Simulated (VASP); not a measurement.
A convergence study with VASP on TaC (rock salt): a few settings are varied, all else stays as given below, so the limit is that of these other settings. The cell's lengths are 1 % over those of the tabulated start and one atom is moved, so it is off equilibrium.

```xyz
2
Lattice="0.0000 2.2523 2.2523 2.2523 0.0000 2.2523 2.2523 2.2523 0.0000" Properties=species:S:1:pos:R:3 pbc="T T T"
Ta     0.0000     0.0000     0.0000
C      2.3129     2.2523     2.2523
```

The numbers are results of PBE GGA, VASP's PBE PAW potentials (set 64) (plane waves; VASP), not measurements. The last row used: ADDGRID = .TRUE., 600 eV cut-off, 16×16×16 Γ-centred mesh, first-order Methfessel-Paxton smearing of 0.10 eV, potentials Ta_pv C.

```
setting                                         E (eV/atom)  pressure (GPa)  plane waves
----------------------------------------------  -----------  --------------  -----------
ADDGRID = unset, ENCUT = 300, PREC = Low           -11.0953          -12.51          290
ADDGRID = unset, ENCUT = 300, PREC = Normal        -11.0952          -12.49          290
ADDGRID = .TRUE., ENCUT = 300, PREC = Normal       -11.0952          -12.50          290
ADDGRID = .TRUE., ENCUT = 300, PREC = Accurate     -11.0949          -12.46          290
ADDGRID = unset, ENCUT = 400, PREC = Low           -11.0929           -5.95          431
ADDGRID = unset, ENCUT = 400, PREC = Normal        -11.0928           -5.93          431
ADDGRID = .TRUE., ENCUT = 400, PREC = Normal       -11.0928           -5.94          431
ADDGRID = .TRUE., ENCUT = 400, PREC = Accurate     -11.0925           -5.96          431
ADDGRID = unset, ENCUT = 500, PREC = Low           -11.0899           -4.97          604
ADDGRID = unset, ENCUT = 500, PREC = Normal        -11.0898           -4.96          604
ADDGRID = .TRUE., ENCUT = 500, PREC = Normal       -11.0897           -4.96          604
ADDGRID = .TRUE., ENCUT = 500, PREC = Accurate     -11.0897           -4.96          604
ADDGRID = unset, ENCUT = 600, PREC = Low           -11.0905           -5.06          778
ADDGRID = unset, ENCUT = 600, PREC = Normal        -11.0904           -5.05          778
ADDGRID = .TRUE., ENCUT = 600, PREC = Normal       -11.0904           -5.05          778
ADDGRID = .TRUE., ENCUT = 600, PREC = Accurate     -11.0904           -5.05          778
```

Left out are rungs that failed or repeat a setting and relaxations that didn't move; long series are thinned to 24 rows.

The compound is TaC in the rock salt structure. The cell was not relaxed at this level, it is distorted from the ideal structure. The electron count is odd and the run is not spin-polarised, which forces a metal.
